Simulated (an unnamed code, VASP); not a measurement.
## Ge2H3 (H-capped Ge nanowire along [112]) in two plane-wave programs

One calculation is typed for both programs; each brings its own data sets. How far apart do they land? Of the first pair: The structure shown is the start of the unnamed-code relaxation below; VASP solves that cell, so the two are compared at the walk's first step.

Program: the unnamed code. Level of theory: plane waves, with VASP 6.6.1 beside it; PBE. Results are calculated unless marked as measured.

**1. The structure**

The cell holds 40 atoms: 16 Ge and 24 H. Its edges and angles: a = 16.499 Å, b = 19.143 Å, c = 13.859 Å, α = 90.0°, β = 90.0°, γ = 90.0°. It derives from Ge (diamond-structure). As first built, before any earlier steps moved the atoms or strained the cell (in the runner's words): diamond section of size parameter 3.53 A cut from diamond-structure Ge (a = 5.658 A) along [112], 2 periods, broken bonds capped with H. Vacuum lies along a and b. The structure's axis is c.

**2. The unnamed code: relaxation, PBE**

The unnamed code runs on its default PAW (the set named soft_2) files.

The two programs are compared at the cell with which this relaxation starts, whose forces are those of its first step.

Contents of input.yaml:

```yaml
crystal:
  lattice:
    - [16.49888, 0.0, 0.0]
    - [0.0, 19.14331, 0.0]
    - [0.0, 0.0, 13.85921]
  atoms:
    - { symbol: Ge, position: [0.43979, 0.39104, 0.00281] }
    - { symbol: Ge, position: [0.43811, 0.43659, 0.16699] }
    - { symbol: Ge, position: [0.43823, 0.5634, 0.16744] }
    - { symbol: Ge, position: [0.4401, 0.60524, 0.33326] }
    - { symbol: Ge, position: [0.5609, 0.3928, 0.25082] }
    - { symbol: Ge, position: [0.56194, 0.43566, 0.41624] }
    - { symbol: Ge, position: [0.56164, 0.56295, 0.41756] }
    - { symbol: Ge, position: [0.56222, 0.60748, 0.08353] }
    - { symbol: Ge, position: [0.43766, 0.39508, 0.49987] }
    - { symbol: Ge, position: [0.43887, 0.4369, 0.66787] }
    - { symbol: Ge, position: [0.43945, 0.56437, 0.66808] }
    - { symbol: Ge, position: [0.44141, 0.60704, 0.83384] }
    - { symbol: Ge, position: [0.55972, 0.39226, 0.74947] }
    - { symbol: Ge, position: [0.56033, 0.43688, 0.91559] }
    - { symbol: Ge, position: [0.5619, 0.56427, 0.91483] }
    - { symbol: Ge, position: [0.56072, 0.60751, 0.58376] }
    - { symbol: H, position: [0.36052, 0.42083, 0.94705] }
    - { symbol: H, position: [0.4411, 0.31248, 0.00217] }
    - { symbol: H, position: [0.36526, 0.40973, 0.21789] }
    - { symbol: H, position: [0.36665, 0.58931, 0.11385] }
    - { symbol: H, position: [0.36285, 0.57963, 0.38417] }
    - { symbol: H, position: [0.43906, 0.68683, 0.3342] }
    - { symbol: H, position: [0.55906, 0.31283, 0.25134] }
    - { symbol: H, position: [0.63332, 0.42015, 0.19768] }
    - { symbol: H, position: [0.63596, 0.40994, 0.46965] }
    - { symbol: H, position: [0.63471, 0.59045, 0.36712] }
    - { symbol: H, position: [0.63541, 0.58014, 0.13844] }
    - { symbol: H, position: [0.56109, 0.68404, 0.08193] }
    - { symbol: H, position: [0.44038, 0.31378, 0.49904] }
    - { symbol: H, position: [0.36371, 0.42129, 0.4477] }
    - { symbol: H, position: [0.36408, 0.40905, 0.72036] }
    - { symbol: H, position: [0.36371, 0.59218, 0.61649] }
    - { symbol: H, position: [0.43969, 0.68846, 0.8317] }
    - { symbol: H, position: [0.36457, 0.57851, 0.88548] }
    - { symbol: H, position: [0.63754, 0.41756, 0.69897] }
    - { symbol: H, position: [0.56052, 0.31301, 0.75142] }
    - { symbol: H, position: [0.63712, 0.40937, 0.96511] }
    - { symbol: H, position: [0.63512, 0.59079, 0.86377] }
    - { symbol: H, position: [0.56072, 0.68659, 0.5808] }
    - { symbol: H, position: [0.63712, 0.58066, 0.63571] }
kpoints:
  mp_grid: { grid: [1, 1, 1] }
hamiltonian:
  xc: pbe
scf:
  occupations: { method: fermi_dirac, width: 0.025 }
output:
  forces: true
relax:
  f_tol: 0.04
  max_steps: 150
```

Run with:

```bash
$ dft run input.yaml --threads 4 --pin off --max-ram 8192MiB --backend cpu --events-out ev --progress --plain --runs-dir out
```

Numbers of over 12 decimals in the logs are rounded to 6 here.

The program printed:

```text
Engine: dft, aarch64-unknown-linux-gnu
Pseudopotentials: kind: paw
Pseudopotential: Ge, paw, valence charge 14, recommended cutoff 420 eV (normal), Ge.paw
Pseudopotential: H, paw, valence charge 1, recommended cutoff 420 eV (normal), H.paw
Functional definition: PBE
  parameter kappa = 0.804
  parameter beta = 0.066725
  exchange = pbe_x(kappa = kappa, mu = beta*pi^2/3)
  correlation = pbe_c(beta = beta)
Crystal: 40 atoms, lattice volume = 4377.337 Å³
Basis set: ecut = 420 eV, 85535 PW (Γ), exchange–correlation on 240×256×192 points (8 copies of the dense FFT grid, shifted against one another)
Bands: 164, of which v1, the nominal top of the filled ones, is band 124 counted from 1 (123 counted from 0)
Symmetry: 1 space group operations
Space group: P1 (ITA 1), of the structure as read, at distance tolerance 1.6e-4 Å
k-points: 1
Non-local potential: Ge, projectors of the file, l = 0: 2, l = 1: 2, l = 2: 3, l = 3: 1
Non-local potential: H, projectors of the file, l = 0: 2, l = 1: 1
PAW form: soft (Blöchl's): semilocal exchange-correlation on the pseudo side does not see the compensation charge
PAW one-centre angular grid: Ge, 590 points (default); XC on 64 Gauss nodes
PAW one-centre angular grid: H, 110 points (default); XC on 64 Gauss nodes
Initial density: superposition of atomic densities (neutral atoms: chi_scale 0, normalization atom), corrected by the library's trained network
Initial wavefunctions: pseudopotential atomic-orbital guess
Functional: x = pbe(κ = 0.804, μ = 0.219515), c = pbe(β = 0.066725)
SCF iter   1: F=—  HF=-69095.386061 eV  |F-HF|=—  |Δ(HF+E_count)|=         —  Δρ=6.97e-4  dr2=3.03e-2  ethr=1.77e-3  ⟨swp⟩=8.0  Hψ=760  notcnv=0  defer=15
preconditioner: auto → Resta (q_TF=auto, 1.691 Å⁻¹)  ε∞=1.3  [insulator: Δε(μ)=3.862 eV  Ē_g=9.293 eV  σ=0.025 eV  W_gap=1.00  n_scr=352 (ndim 8)  ℏωp=5.3 eV  f_vac=0.822  D(μ)=0.00/eV (n_scr^D=0)  ε∞_Penn≈1.3  vacuum switching on, ρ_ref=6.3e-3 e/Å³]
SCF iter   2: F=—  HF=-69095.395324 eV  |F-HF|=—  |Δ(HF+E_count)|=   9.26e-3  Δρ=3.13e-4  dr2=6.06e-3  ethr=1.22e-5  ⟨swp⟩=2.0  Hψ=232  notcnv=0  defer=35
SCF iter   3: F=—  HF=-69095.405451 eV  |F-HF|=—  |Δ(HF+E_count)|=   1.01e-2  Δρ=9.19e-5  dr2=7.50e-4  ethr=2.44e-6  ⟨swp⟩=3.0  Hψ=258  notcnv=0  defer=35
SCF iter   4: F=—  HF=-69095.405506 eV  |F-HF|=—  |Δ(HF+E_count)|=   5.44e-5  Δρ=2.86e-5  dr2=8.15e-5  ethr=3.02e-7  ⟨swp⟩=2.0  Hψ=253  notcnv=0  defer=35
iter 5 did not close the SCF: its close was put off for the readings that it lacked (scf_convergence_deferred on its scf_iter line)
SCF iter   5: F=-69095.405538 eV  HF=-69095.405533 eV  |F-HF|=5.70e-6  |Δ(HF+E_count)|=   2.69e-5  Δρ=9.54e-6  dr2=7.82e-6  ethr=3.29e-8  ⟨swp⟩=2.0  Hψ=173  notcnv=0  defer=35
SCF iter   6: F=-69095.405543 eV  HF=-69095.405537 eV  |F-HF|=5.62e-6  |Δ(HF+E_count)|=   4.88e-6  Δρ=3.41e-6  dr2=6.87e-7  ethr=3.15e-9  ⟨swp⟩=2.0  Hψ=423  notcnv=0
SCF 1 converged in 6 iterations: F = -69095.405543 eV  dr2 = 6.87e-7
  greatest PAW one-centre occupation: 0.998 electrons in one spin orbital (limit 2), on the Ge atom at site 7 (counted from 0), in its partial waves of l = 2
relax step   1: F+E_penalty+E_count = -69095.40554312 eV  Δ(F+E_penalty+E_count) = +0.000e0 eV  max|allowed force component| = 1.601e0 eV/Å  Δτ_max = 0.0000 Å  (6 SCF iters, dr2 threshold 4.00e-5 eV, accepted)
[...]
relax step   2: F+E_penalty+E_count = -69095.79624981 eV  Δ(F+E_penalty+E_count) = -3.907e-1 eV  max|allowed force component| = 3.912e-1 eV/Å  Δτ_max = 0.1059 Å  (5 SCF iters, dr2 threshold 1.00e-4 eV, accepted)
[...]
relax step   3: F+E_penalty+E_count = -69095.84846394 eV  Δ(F+E_penalty+E_count) = -5.221e-2 eV  max|allowed force component| = 1.390e-2 eV/Å  Δτ_max = 0.0528 Å  (6 SCF iters, dr2 threshold 9.56e-6 eV, accepted)
[...]
relax step   4: F+E_penalty+E_count = -69095.84846410 eV  Δ(F+E_penalty+E_count) = -1.575e-7 eV  max|allowed force component| = 1.388e-2 eV/Å  Δτ_max = 0.0000 Å  (3 SCF iters, accepted)
SCF converged after 3 iterations
Free energy (F): -69095.848464 eV
Harris-Foulkes:  -69095.848464 eV  (|F-HF|=1.47e-7)
Internal energy: -69095.848464 eV  (E = F + TS)
E sigma→0 (E₀):  -69095.848464 eV
Fermi energy:    -2.811579 eV
--- Per-component energies (eV) ---
  E_band       = -5169.604315
  E_kinetic    = 2089.789424
  E_local      = -141204.849628  (includes V_loc(G=0)·N_el)
  E_nonlocal   = 6752.584823
  E_hartree    = 66772.933936
  E_xc         = -1410.839248
  E_vxc        = -1293.287018  (∫ρ·V_xc dr)
  E_paw        = -32350.728443  (= ΣΔE_a)
  E_vpaw       = -5059.685560  (= ΣTr[D̂ρ^β])
  E_aug_tail   = -0.025485  (compensation charges beyond the density's cutoff)
  E_ewald      = 30255.286156
  E_smearing   = -0.000000  (= −TS)
  E_closure    = 0.000000  (closes the sum)
  Σ components = -69095.848464   (vs F -69095.848464, Δ=0.00e0)
--- Forces (eV/Å), atoms counted from 1 ---
  atom   1  Ge    -0.00108515    -0.01042909    -0.00355852
  atom   2  Ge    -0.00844121    -0.00204276     0.00249043
  atom   3  Ge    -0.00622698    -0.00052057    -0.00435906
  atom   4  Ge     0.00006562     0.00028778     0.00069702
  atom   5  Ge     0.00394498    -0.00583821    -0.00184994
  atom   6  Ge     0.00253460     0.00388870     0.00259793
  atom   7  Ge     0.01025164    -0.00652164    -0.00087179
  atom   8  Ge     0.00455585     0.01387704     0.00216158
  atom   9  Ge     0.00049738    -0.00059709    -0.00134612
  atom  10  Ge    -0.00530264    -0.00033526     0.00040413
  atom  11  Ge    -0.00639531    -0.00485145    -0.00461701
  atom  12  Ge    -0.00383777     0.00596001    -0.00474059
  atom  13  Ge    -0.00241767    -0.00637212    -0.00268615
  atom  14  Ge     0.00558903     0.00243927     0.00353082
  atom  15  Ge     0.00326686     0.00078244    -0.00128217
  atom  16  Ge    -0.00045884     0.00962561     0.00086370
  atom  17  H      0.00209578    -0.00348100    -0.00031383
  atom  18  H     -0.00418338     0.00510309     0.00170029
  atom  19  H      0.00405296    -0.00126688    -0.00765694
  atom  20  H      0.00496823    -0.00311281     0.00618207
  atom  21  H      0.00088122     0.00550844     0.00031568
  atom  22  H     -0.00233197    -0.00755141    -0.00066489
  atom  23  H      0.00217005     0.00453103     0.00195968
  atom  24  H     -0.00020935    -0.00349662     0.00406040
[...]
atom  33  H      0.00217452    -0.00449166    -0.00308243
  atom  34  H      0.00377799     0.00199618    -0.00421496
  atom  35  H     -0.00199009    -0.00447118     0.00475696
  atom  36  H      0.00453352     0.00381192     0.00020870
  atom  37  H     -0.00547582    -0.00132385     0.00380024
  atom  38  H     -0.00469389     0.00024167    -0.00139186
  atom  39  H      0.00417341    -0.00513537     0.00426302
  atom  40  H     -0.00113135     0.00672700    -0.00243760
  max |Σ_I F_I| component: 3.71e-6 eV/Å
--- Relaxed structure (4 steps of the walk, 4 accepted, 0 SCFs on fresh bases) ---
  F+E_penalty+E_count = -69095.84846410 eV   max|allowed force component| = 1.388e-2 eV/Å
  atoms:
    - { symbol: Ge, position: [0.440320, 0.392540, 0.000158471] }
    - { symbol: Ge, position: [0.440330, 0.436236, 0.165971] }
    - { symbol: Ge, position: [0.440509, 0.564273, 0.167447] }
    - { symbol: Ge, position: [0.439654, 0.607795, 0.333335] }
    - { symbol: Ge, position: [0.559902, 0.392637, 0.249972] }
    - { symbol: Ge, position: [0.559380, 0.436044, 0.415882] }
    - { symbol: Ge, position: [0.559165, 0.564140, 0.417519] }
    - { symbol: Ge, position: [0.560843, 0.606945, 0.084125] }
    - { symbol: Ge, position: [0.439584, 0.392679, 0.499703] }
    - { symbol: Ge, position: [0.440125, 0.436016, 0.665770] }
    - { symbol: Ge, position: [0.440508, 0.564097, 0.668301] }
    - { symbol: Ge, position: [0.440590, 0.607058, 0.834568] }
    - { symbol: Ge, position: [0.559702, 0.392305, 0.749723] }
    - { symbol: Ge, position: [0.560010, 0.435649, 0.915750] }
    - { symbol: Ge, position: [0.560547, 0.563689, 0.918080] }
    - { symbol: Ge, position: [0.559873, 0.607435, 0.583546] }
    - { symbol: H, position: [0.363408, 0.417419, 0.946386] }
    - { symbol: H, position: [0.439810, 0.311704, -0.00024265] }
    - { symbol: H, position: [0.364059, 0.409936, 0.220648] }
    - { symbol: H, position: [0.364713, 0.590832, 0.112072] }
    - { symbol: H, position: [0.362541, 0.582691, 0.386477] }
    - { symbol: H, position: [0.439159, 0.688628, 0.334137] }
    - { symbol: H, position: [0.560360, 0.311809, 0.249080] }
    - { symbol: H, position: [0.636839, 0.417648, 0.196367] }
    - { symbol: H, position: [0.635465, 0.409673, 0.470850] }
    - { symbol: H, position: [0.635437, 0.590520, 0.362888] }
    - { symbol: H, position: [0.637328, 0.581353, 0.138123] }
    - { symbol: H, position: [0.562175, 0.687778, 0.085054] }
    - { symbol: H, position: [0.438741, 0.311848, 0.498695] }
    - { symbol: H, position: [0.362758, 0.417937, 0.446082] }
    - { symbol: H, position: [0.363810, 0.409607, 0.720198] }
    - { symbol: H, position: [0.364083, 0.590712, 0.614283] }
    - { symbol: H, position: [0.439258, 0.687878, 0.835792] }
    - { symbol: H, position: [0.363906, 0.581460, 0.888202] }
    - { symbol: H, position: [0.636664, 0.417066, 0.695922] }
    - { symbol: H, position: [0.559925, 0.311474, 0.749184] }
    - { symbol: H, position: [0.636444, 0.408905, 0.969643] }
    - { symbol: H, position: [0.636799, 0.590127, 0.863547] }
    - { symbol: H, position: [0.560555, 0.688267, 0.584086] }
    - { symbol: H, position: [0.636981, 0.582270, 0.636677] }
```

The job ended after 41 s (4 threads of Arm Neoverse V1, shared host; peak memory 2.7 GiB).

In the SCF lines HF is the Harris–Foulkes energy and dr2 the Hartree energy of the density residual, in eV; the loop may stop once dr2 is under the threshold and the program's other checks hold. Hψ counts applications of the Hamiltonian.

**3. VASP: single point, PBE, start cell, pair 1**

The same cell, functional, mesh and smearing now go to VASP, with its own data sets.

Lines of VASP's logs that name or quote its potential files are left out.

Contents of INCAR:

```
SYSTEM = Ge2H3
PREC = Accurate
ENCUT = 410
EDIFF = 1E-06
NELM = 120
ISMEAR = -1
SIGMA = 0.025
LREAL = Auto
ALGO = Normal
GGA = PE
NBANDS = 152
LORBIT = 11
LWAVE = .FALSE.
LCHARG = .FALSE.
ISIF = 2
LASPH = .TRUE.
GGA_COMPAT = .FALSE.
EFERMI = MIDGAP
```

Contents of POSCAR:

```
Ge2H3
1.0
   16.4988800000      0.0000000000      0.0000000000
    0.0000000000     19.1433100000      0.0000000000
    0.0000000000      0.0000000000     13.8592100000
Ge H
16 24
Direct
    0.4397874280      0.3910400030      0.0028067978
    0.4381085262      0.4365911642      0.1669864300
    0.4382297465      0.5633978659      0.1674410013
    0.4401026009      0.6052401596      0.3332585335
    0.5608986792      0.3928004091      0.2508223773
    0.5619411742      0.4356613355      0.4162430615
    0.5616381233      0.5629486228      0.4175634831
    0.5622199810      0.6074811514      0.0835328998
    0.4376600109      0.3950779672      0.4998697617
    0.4388722144      0.4368993659      0.6678735657
    0.4394480110      0.5643694847      0.6680828128
    0.4414117807      0.6070423558      0.8338426216
    0.5597228418      0.3922623622      0.7494727333
    0.5603289435      0.4368784709      0.9155933130
    0.5618987471      0.5642702333      0.9148284787
    0.5607229097      0.6075124939      0.5837634324
    0.3605214415      0.4208310893      0.9470525376
    0.4411026688      0.3124799212      0.0021718410
    0.3652611571      0.4097306056      0.2178912074
    0.3666491301      0.5893077007      0.1138520883
    0.3628488722      0.5796280789      0.3841705263
    0.4390601059      0.6868300205      0.3341965379
    0.5590621909      0.3128299129      0.2513418875
    0.6333217770      0.4201520009      0.1976808202
    0.6359583196      0.4099395559      0.4696515891
    0.6347097500      0.5904517035      0.3671204924
    0.6354128280      0.5801400071      0.1384422344
    0.5610926317      0.6840405343      0.0819310769
    0.4403814077      0.3137806367      0.4990399886
    0.3637095366      0.4212907799      0.4477022861
    0.3640792587      0.4090515172      0.7203585197
    0.3637095366      0.5921807671      0.6164925706
    0.4396904517      0.6884598327      0.8316996423
    0.3645702011      0.5785101949      0.8854833717
    0.6375402452      0.4175610174      0.6989720193
    0.5605228961      0.3130075206      0.7514208963
    0.6371220350      0.4093701664      0.9651127301
    0.6351218992      0.5907912477      0.8637721775
    0.5607229097      0.6865897277      0.5807978954
    0.6371220350      0.5806623828      0.6357072301
```

Contents of KPOINTS:

```
Automatic mesh
0
Gamma
1 1 1
0 0 0
```

PAW data sets: Ge_d and H (PBE family, release 64).

Run with:

```bash
$ mpirun -np 4 vasp_gam
```

The program printed:

```text
[banner, memory and clock lines left out]
running    4 mpi-ranks, on    1 nodes
[...]
LDA part: xc-table for (Slater+PW92), standard interpolation
 POSCAR, INCAR and KPOINTS ok, starting setup
[...]
entering main loop
       N       E                     dE             d eps       ncg     rms          rms(c)
DAV:   1     0.178557444062E+04    0.17856E+04   -0.11143E+05   384   0.138E+03
DAV:   2     0.948331104944E+02   -0.16907E+04   -0.16633E+04   440   0.299E+02
DAV:   3    -0.142843268365E+03   -0.23768E+03   -0.23713E+03   424   0.148E+02
DAV:   4    -0.155143304130E+03   -0.12300E+02   -0.12256E+02   352   0.420E+01
[...]
DAV:  26    -0.148322705861E+03   -0.39815E-05   -0.22074E-07   208   0.356E-03    0.176E-04
DAV:  27    -0.148322707160E+03   -0.12990E-05   -0.10973E-07   232   0.293E-03    0.159E-04
DAV:  28    -0.148322707854E+03   -0.69367E-06   -0.35604E-08   224   0.248E-03
   1 F= -.14832271E+03 E0= -.14832271E+03  d E =0.000000E+00
```

Parts of OUTCAR (step 3):

```text
  Total        1.2040737      3.1122105      1.0324180      0.3408534     -0.3308935     -0.4392368
  in kB        0.4407108      1.1391203      0.3778820      0.1247580     -0.1211125     -0.1607679
  external PRESSURE =       0.6525710 kB  Pullay stress =       0.0000000 kB

 POSITION                                       TOTAL-FORCE (eV/Angst)
 -----------------------------------------------------------------------------------
      7.25600      7.48580      0.03890        -0.397760      1.320514     -0.607594
      7.22830      8.35780      2.31430         1.174995      0.076356     -0.320159
      7.23030     10.78530      2.32060         1.365173     -0.117478      0.256952
      7.26120     11.58630      4.61870         0.211442      0.272173      0.024502
      9.25420      7.51950      3.47620        -0.984037      0.120401      0.232340
      9.27140      8.34000      5.76880        -0.822475      0.150452     -0.127400
      9.26640     10.77670      5.78710        -0.949019     -0.200311      0.500847
      9.27600     11.62920      1.15770        -0.767917     -1.571295     -0.249226
      7.22090      7.56310      6.92780         0.961563     -0.282646      0.363405
      7.24090      8.36370      9.25620         0.364454     -0.059417     -0.401290
      7.25040     10.80390      9.25910         0.376574      0.045356      0.081492
      7.28280     11.62080     11.55640        -0.164193      0.123285     -0.059724
      9.23480      7.50920     10.38710        -0.131295      0.511948      0.180197
      9.24480      8.36330     12.68940        -0.452304     -0.204865     -0.108634
[...]
-----------------------------------------------------------------------------------
    total drift:                                0.000598     -0.001029      0.007365

  FREE ENERGIE OF THE ION-ELECTRON SYSTEM (eV)
  ---------------------------------------------------
  free  energy   TOTEN  =      -148.3227078541 eV

  energy  without entropy=     -148.3227078541  energy(sigma->0) =     -148.32270785

[... 3 further parts left out ...]
[key lines of the parts left out:]
E-fermi :  -3.0080
```

**4. Side by side**

Known differences besides the potentials themselves: the cutoff is 420 eV in the unnamed code and 410 eV in VASP (PREC = Accurate, projectors in real space). Total energies have different zeros and are not compared.

Forces on 7 of the 40 atoms, those with the largest forces and the largest differences (eV/Å; atoms numbered as in POSCAR):

```csv
atom,"unnamed code x, y, z","VASP x, y, z"
Ge1,"-0.389, 1.342, -0.603","-0.398, 1.321, -0.608"
Ge2,"1.202, 0.087, -0.335","1.175, 0.076, -0.320"
Ge3,"1.393, -0.128, 0.272","1.365, -0.117, 0.257"
Ge8,"-0.789, -1.601, -0.261","-0.768, -1.571, -0.249"
Ge15,"-0.796, -0.237, 0.923","-0.772, -0.227, 0.906"
H20,"-1.000, 0.419, -0.577","-0.972, 0.407, -0.558"
H28,"0.055, 1.451, 0.063","0.055, 1.410, 0.064"
```

The forces differ by 16 meV/Å r.m.s., which is 3.4 % of the r.m.s. force of 0.472 eV/Å (both taken over all components). Where the cell holds vacuum, a pressure given here is an average over it and none of the material.

**5. The unnamed code: relaxation, PBE**

This run makes the geometry at which the two programs are then compared.

The structure compared here is the end of the unnamed-code relaxation.

This is the run of step 2 again, met here at its other cell.

(Part 1 of 2 ends here.)

[Lines on the potential files, build, host, timing and source positions are cut from VASP's logs without a mark.]

[Logs are printed without paths, hosts, clocks, repeated set-up lines and the standing remarks that a program may print on its own settings, such as how far it seeks lower states.]

[Hosts, paths, dates, database ids (printed as entryN), source tags and the programs' standing remarks are cut or masked in the printed files.]

[VASP runs that did not converge can be left out without a line of their own.]
